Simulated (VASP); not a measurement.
# LuTl3 (Pm-3m) in VASP: further runs, part 2 of 2

VASP 6.6.1. The steps go on from the part before.

**3. Single point, PBEsol, non-collinear spin, zero start, spin-orbit coupling**

INCAR reads:

```
PREC = Accurate
ENCUT = 520
EDIFF = 1E-7
ISMEAR = 0
SIGMA = 0.05
LREAL = False
LASPH = True
NELM = 150
ALGO = Normal
ISIF = 2
LWAVE = False
LCHARG = True
MAGMOM = 0 0 0 0 0 0 0 0 0 0 0 0
LORBIT = 11
LSORBIT = True
GGA_COMPAT = False
LORBMOM = True
GGA = PS
LVHAR = True
NBANDS = 78
```

KPOINTS reads:

```
Automatic mesh
0
Gamma
  6 6 6
```

POSCAR reads:

```
LuTl3
1.0
    4.6529976432      0.0000000000      0.0000000000
    0.0000000000      4.6529976432      0.0000000000
    0.0000000000      0.0000000000      4.6529976432
Lu Tl
1 3
Direct
    0.0000000000      0.0000000000      0.0000000000
    0.0000000000      0.5000000000      0.5000000000
    0.5000000000      0.5000000000      0.0000000000
    0.5000000000      0.0000000000      0.5000000000
```

Potentials or basis: VASP PAW PBE potentials, release 64 (Lu, Tl_d).

Command:

```sh
cat potpaw_PBE.64/Lu/POTCAR potpaw_PBE.64/Tl_d/POTCAR > POTCAR
mpirun -np 1 vasp_ncl > vasp.out
```

OUTCAR:

```text
PREC = Accurate
   ENCUT = 520
   EDIFF = 1E-7
   ISMEAR = 0
   LREAL = False
   LASPH = True
   NELM = 150
   ISIF = 2
   LORBIT = 11
   LSORBIT = True
   GGA = PS

 ion  position               nearest neighbor table
   1  0.000  0.000  0.000-   2 3.29   3 3.29   4 3.29   2 3.29   4 3.29   2 3.29   3 3.29   2 3.29
                             3 3.29   4 3.29   4 3.29   3 3.29
   2  0.000  0.500  0.500-   1 3.29   3 3.29   4 3.29   1 3.29   3 3.29   1 3.29   4 3.29   1 3.29
                             3 3.29   4 3.29   3 3.29   4 3.29
   3  0.500  0.500  0.000-   1 3.29   2 3.29   4 3.29   2 3.29   4 3.29   1 3.29   4 3.29   4 3.29
                             1 3.29   2 3.29   2 3.29   1 3.29
   4  0.500  0.000  0.500-   1 3.29   2 3.29   3 3.29   1 3.29   3 3.29   2 3.29   3 3.29   3 3.29
                             1 3.29   2 3.29   1 3.29   2 3.29

  LATTYP: Found a simple cubic cell.
 ALAT       =     4.6529976432

  Lattice vectors:

 A1 = (   4.6529976432,   0.0000000000,   0.0000000000)
 A2 = (   0.0000000000,   4.6529976432,   0.0000000000)
 A3 = (   0.0000000000,   0.0000000000,   4.6529976432)

Analysis of symmetry for initial positions (statically):
=====================================================================
 Subroutine PRICEL returns:
 Original cell was already a primitive cell.

 Routine SETGRP: Setting up the symmetry group for a
 simple cubic supercell.

 Subroutine GETGRP returns: Found 48 space group operations
 (whereof 48 operations were pure point group operations)
 out of a pool of 48 trial point group operations.

The static configuration has the point symmetry O_h .

Analysis of symmetry for dynamics (positions and initial velocities):
=====================================================================
 Subroutine PRICEL returns:
 Original cell was already a primitive cell.

 Routine SETGRP: Setting up the symmetry group for a
 simple cubic supercell.

 Subroutine GETGRP returns: Found 48 space group operations
 (whereof 48 operations were pure point group operations)
 out of a pool of 48 trial point group operations.

The dynamic configuration has the point symmetry O_h .

Analysis of structural, dynamic, and magnetic symmetry:
=====================================================================
 Subroutine PRICEL returns:
 Original cell was already a primitive cell.

 Routine SETGRP: Setting up the symmetry group for a
 simple cubic supercell.

 Subroutine GETGRP returns: Found 48 space group operations
 (whereof 48 operations were pure point group operations)
 out of a pool of 48 trial point group operations.

The overall configuration has the point symmetry O_h .

 Subroutine INISYM returns: Found 48 space group operations
 (whereof 48 operations are pure point group operations),
 and found     1 'primitive' translations

----------------------------------------------------------------------------------------

                                     Primitive cell

[... 1738 lines left out ...]

 VOLUME and BASIS-vectors are now :
 -----------------------------------------------------------------------------
  energy-cutoff  :      520.00
  volume of cell :      100.74
      direct lattice vectors                 reciprocal lattice vectors
     4.652997643  0.000000000  0.000000000     0.214915217  0.000000000  0.000000000
     0.000000000  4.652997643  0.000000000     0.000000000  0.214915217  0.000000000
     0.000000000  0.000000000  4.652997643     0.000000000  0.000000000  0.214915217

 POSITION                                       TOTAL-FORCE (eV/Angst)
 -----------------------------------------------------------------------------------
      0.00000      0.00000      0.00000         0.000000      0.000000      0.000000
      0.00000      2.32650      2.32650         0.000000      0.000000      0.000000
      2.32650      2.32650      0.00000         0.000000      0.000000      0.000000
      2.32650      0.00000      2.32650         0.000000      0.000000      0.000000
 -----------------------------------------------------------------------------------
    total drift:                                0.000000      0.000000      0.000000

  FREE ENERGIE OF THE ION-ELECTRON SYSTEM (eV)
  ---------------------------------------------------
  free  energy   TOTEN  =       -15.3968292587 eV

  energy  without entropy=      -15.3947199905  energy(sigma->0) =      -15.39577462

 orbital moment (x)

 # of ion     p       d       f       tot
 ------------------------------------------------
  1         0.000  -0.000  -0.000  -0.000
  2         0.000   0.000   0.000   0.000
  3         0.000  -0.000   0.000  -0.000
  4         0.000   0.000   0.000   0.000
 ------------------------------------------------
            0.000   0.000  -0.000  -0.000

 orbital moment (y)

 # of ion     p       d       f       tot
 ------------------------------------------------
  1         0.000  -0.000   0.000   0.000
  2         0.000  -0.000   0.000  -0.000
  3         0.000  -0.000   0.000  -0.000
  4        -0.000   0.000   0.000   0.000
 ------------------------------------------------
           -0.000  -0.000   0.000   0.000

 orbital moment (z)

 # of ion     p       d       f       tot
 ------------------------------------------------
  1         0.000   0.000   0.000   0.000
  2         0.000   0.000   0.000   0.000
  3         0.000   0.000   0.000   0.000
  4         0.000   0.000   0.000   0.000
 ------------------------------------------------
            0.000   0.000   0.000   0.000

 Spin-Orbit-Coupling matrix elements

 Ion:    1  E_soc:     -1.4254252
 l=   1
     0.0000000    -0.2275842    -0.2275842
    -0.2275842     0.0000000    -0.2275842
    -0.2275842    -0.2275842     0.0000000
 l=   2
     0.0000000    -0.0010639     0.0000000    -0.0010639    -0.0035353
    -0.0010639     0.0000000    -0.0026515    -0.0010639    -0.0008838
     0.0000000    -0.0026515     0.0000000    -0.0026515     0.0000000
    -0.0010639    -0.0010639    -0.0026515     0.0000000    -0.0008838
    -0.0035353    -0.0008838     0.0000000    -0.0008838     0.0000000
 l=   3
     0.0000000    -0.0005915     0.0000000     0.0000000     0.0000000    -0.0005744    -0.0034292
    -0.0005915     0.0000000    -0.0009859     0.0000000    -0.0009859    -0.0015775    -0.0005915
     0.0000000    -0.0009859     0.0000000    -0.0022921    -0.0003809    -0.0009436     0.0000000
     0.0000000     0.0000000    -0.0022921     0.0000000    -0.0022921     0.0000000     0.0000000
[... 49 lines left out ...]
 l=   2
     0.0000000    -0.0097674     0.0000000    -0.0102058    -0.0402793
    -0.0097674     0.0000000    -0.0301663    -0.0102058    -0.0101129
     0.0000000    -0.0301663     0.0000000    -0.0310807     0.0000000
    -0.0102058    -0.0102058    -0.0310807     0.0000000    -0.0103602
    -0.0402793    -0.0101129     0.0000000    -0.0103602     0.0000000
 l=   3
     0.0000000     0.0000000     0.0000000     0.0000000     0.0000000     0.0000000     0.0000000
     0.0000000     0.0000000     0.0000000     0.0000000     0.0000000     0.0000000     0.0000000
     0.0000000     0.0000000     0.0000000     0.0000000     0.0000000     0.0000000     0.0000000
     0.0000000     0.0000000     0.0000000     0.0000000     0.0000000     0.0000000     0.0000000
     0.0000000     0.0000000     0.0000000     0.0000000     0.0000000     0.0000000     0.0000000
     0.0000000     0.0000000     0.0000000     0.0000000     0.0000000     0.0000000     0.0000000
     0.0000000     0.0000000     0.0000000     0.0000000     0.0000000     0.0000000     0.0000000

 total charge

# of ion       s       p       d       f       tot
--------------------------------------------------
    1        2.246   6.039   0.789  13.974  23.049
    2        1.100   0.586   9.624   0.000  11.310
    3        1.100   0.586   9.624   0.000  11.310
    4        1.100   0.586   9.624   0.000  11.310
--------------------------------------------------
tot          5.546   7.798  29.662  13.974  56.980

 magnetization (x)

# of ion       s       p       d       f       tot
--------------------------------------------------
    1        0.000   0.000   0.000  -0.000  -0.000
    2        0.000   0.000   0.000   0.000   0.000
    3       -0.000   0.000  -0.000   0.000  -0.000
    4        0.000   0.000   0.000   0.000   0.000
--------------------------------------------------
tot          0.000   0.000  -0.000  -0.000   0.000

 magnetization (y)

# of ion       s       p       d       f       tot
--------------------------------------------------
    1        0.000   0.000   0.000  -0.000   0.000
    2       -0.000   0.000  -0.000   0.000  -0.000
    3       -0.000  -0.000   0.000   0.000  -0.000
    4        0.000   0.000  -0.000   0.000   0.000
--------------------------------------------------
tot         -0.000   0.000   0.000  -0.000  -0.000

 magnetization (z)

# of ion       s       p       d       f       tot
--------------------------------------------------
    1        0.000   0.000  -0.000   0.000  -0.000
    2        0.000   0.000   0.000   0.000   0.000
    3        0.000  -0.000  -0.000   0.000   0.000
    4        0.000   0.000   0.000   0.000   0.000
--------------------------------------------------
tot          0.000   0.000  -0.000   0.000   0.000
```

OSZICAR:

```text
N       E                     dE             d eps       ncg     rms          rms(c)
DAV:   1     0.606287094266E+03    0.60629E+03   -0.27813E+04  5140   0.456E+03
DAV:   2     0.813511028309E+02   -0.52494E+03   -0.48721E+03  3978   0.888E+02
DAV:   3    -0.625108415699E+01   -0.87602E+02   -0.83843E+02  3418   0.220E+02
DAV:   4    -0.151708546731E+02   -0.89198E+01   -0.87514E+01  4048   0.576E+01
DAV:   5    -0.157831589627E+02   -0.61230E+00   -0.60493E+00  5058   0.114E+01    0.861E+00
DAV:   6    -0.154749972145E+02    0.30816E+00   -0.78762E-01  4246   0.114E+01    0.522E+00
DAV:   7    -0.154008811149E+02    0.74116E-01   -0.28283E-01  4168   0.410E+00    0.189E+00
DAV:   8    -0.153968955853E+02    0.39855E-02   -0.22457E-02  4240   0.128E+00    0.840E-01
DAV:   9    -0.153967324901E+02    0.16310E-03   -0.25645E-03  4398   0.548E-01    0.170E-01
DAV:  10    -0.153968166898E+02   -0.84200E-04   -0.56437E-04  4170   0.234E-01    0.743E-02
DAV:  11    -0.153968303227E+02   -0.13633E-04   -0.71567E-05  4558   0.856E-02    0.111E-02
DAV:  12    -0.153968289151E+02    0.14076E-05   -0.10564E-05  4054   0.383E-02    0.427E-03
DAV:  13    -0.153968292123E+02   -0.29720E-06   -0.17613E-06  3588   0.850E-03    0.167E-03
DAV:  14    -0.153968292587E+02   -0.46457E-07   -0.11180E-07  2798   0.254E-03
   1 F= -.15396829E+02 E0= -.15395775E+02  d E =-.210927E-02  mag=     0.0000     0.0000    -0.0000
```

stdout:

```text
POSCAR found type information on POSCAR LuTl
 POSCAR found :  2 types and       4 ions
 scaLAPACK will be used
 -----------------------------------------------------------------------------
|                                                                             |
|                                                                             |
|     You enforced a specific xc type in the INCAR file but a different       |
|     I HOPE YOU KNOW WHAT YOU ARE DOING!                                     |
|                                                                             |
 -----------------------------------------------------------------------------

 LDA part: xc-table for (Slater+PW92), standard interpolation
 POSCAR, INCAR and KPOINTS ok, starting setup
 FFT: planning ... GRIDC
 FFT: planning ... GRID_SOFT
 FFT: planning ... GRID
 WAVECAR not read
 entering main loop
```

It took 3.3 min on 1 thread of AMD EPYC 9R45 (Zen 5), shared host; peak memory 0.5 GiB.

What came out:

```
Free energy                                           : -15.3968 eV
Pressure                                              : -0.8 GPa
Net moment                                            : 0.00 μB per cell
Valence electrons inside the program's atomic spheres : Lu 23.05; Tl 11.31
```

Moments on the atoms (μB; x, y, z):
```
Lu  0.00 0.00 0.00
Tl  0.00 0.00 0.00
Tl  0.00 0.00 0.00
Tl  0.00 0.00 0.00
```

Caveat: the PAW data sets were made with another functional, which shifts forces and pressure a little.
